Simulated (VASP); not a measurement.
SiP7: relaxation of cell and atoms with PBE

Crystal: SiP7.

```xyz
8
Lattice="6.0878 0.0000 0.0000 -3.0439 5.2722 0.0000 0.0000 0.0000 5.7581" Properties=species:S:1:pos:R:3 pbc="T T T"
Si    0.0000    0.0000    0.0000
P     4.1920    1.0945    2.8790
P     3.0439    3.0831    2.8790
P     1.8958    1.0945    2.8790
P    -1.1481    4.1776    2.8790
P     0.0000    2.1891    2.8790
P     1.1481    4.1776    2.8790
P     0.0000    0.0000    2.8790
```

The cell was generated, and may not be a known phase.

| Property | Result |
| --- | --- |
| Program | VASP 6.6.1 |
| Task | relaxation of cell and atoms |
| Functional | PBE |
| Potentials or basis | VASP PAW PBE potentials, release 64 (Si, P) |
| Cutoff | 500 eV |
| k mesh | 3 × 3 × 3 |
| Occupations | gaussian, width 0.2 eV |
| Spin | no spin polarisation |
| Dipole correction | no |
| Further INCAR settings | ALGO = Normal; EDIFF = 1e-07; IBRION = 2; EDIFFG = -0.08; NSW = 36; ISIF = 3 |

```yaml
Relaxed_volume: 23.01 Å³/atom
Relaxed_cell: a = 6.671 Å, b = 6.671 Å, c = 4.775 Å, α = 90.00°, β = 90.00°, γ = 120.00°
Space_group_after_relaxing_to_0.1_Å: P6/mmm (No. 191)
Energy_gained_by_relaxing: 445.7 meV/atom
Ionic_steps: 11
Pressure_after_relaxing: 0.0 GPa
Largest_force_after_relaxing: 0.052 eV/Å
Band_gap_on_the_k_mesh: zero (an odd number of electrons rules out a gap without spin polarisation)
```

Forces on the atoms (eV/Å):
```
Si   0.000  0.000  0.000
P    0.045 -0.026  0.000
P    0.000  0.052  0.000
P   -0.045 -0.026  0.000
P   -0.045  0.026  0.000
P    0.000 -0.052  0.000
P    0.045  0.026  0.000
P    0.000  0.000  0.000
```

Stress tensor (GPa, compression positive):
```
-0.15  0.00  0.00
 0.00 -0.15  0.00
 0.00  0.00  0.20
```

Step by step:
```csv
step,energy change (eV),largest force (eV/Å),pressure (GPa),volume (Å³)
1,0.0000,1.9433,13.08,184.81
2,-2.2769,0.6669,-6.81,236.76
3,-2.6907,0.4315,-2.94,217.17
4,-2.6949,0.4409,-3.29,218.51
5,-3.1952,0.2282,-2.36,205.47
6,-3.5006,0.1570,-0.70,192.40
7,-3.5298,0.3780,0.39,186.37
8,-3.5307,0.3343,0.16,187.55
9,-3.5534,0.0602,-0.75,186.95
10,-3.5541,0.0972,-0.62,187.05
11,-3.5654,0.0523,-0.03,184.04
```

Final structure:
```cif
data_structure
_symmetry_space_group_name_H-M 'P 1'
_symmetry_Int_Tables_number 1
_cell_length_a 6.6713
_cell_length_b 6.6713
_cell_length_c 4.7749
_cell_angle_alpha 90.000
_cell_angle_beta 90.000
_cell_angle_gamma 120.000
_cell_volume 184.04
loop_
_atom_site_label
_atom_site_type_symbol
_atom_site_fract_x
_atom_site_fract_y
_atom_site_fract_z
_atom_site_occupancy
Si1 Si 0.00000 0.00000 0.00000 1
P1 P 0.78306 0.21694 0.50000 1
P2 P 0.78306 0.56612 0.50000 1
P3 P 0.43388 0.21694 0.50000 1
P4 P 0.21694 0.78306 0.50000 1
P5 P 0.21694 0.43388 0.50000 1
P6 P 0.56612 0.78306 0.50000 1
P7 P 0.00000 0.00000 0.50000 1
```

Levels at points of the mesh, in eV from the Fermi level:
| k point | band 17 | band 18 | band 19 | band 20 | band 21 | band 22 |
| --- | --- | --- | --- | --- | --- | --- |
| (0.00, 0.00, 0.00) | -1.30 | -0.87 | -0.87 | 0.17 | 0.28 | 0.28 |

Wall time 8.4 min on 1 thread of Intel Xeon 8481C, with other jobs on the host, peak memory 0.3 GiB.

Caveat: the k points lie up to 0.44 Å⁻¹ apart in the final cell, too coarse for converged energies and pressures of a metal; the highest band is partly filled, so the run has too few bands; a cell axis changed by over 15 % at a fixed basis, so the end point is rough; an odd number of electrons without spin polarisation forces a metal; a magnetic or distorted state may lie lower; the relaxation stopped at a loose force limit of 0.08 eV/Å, so its end isn't a converged minimum.
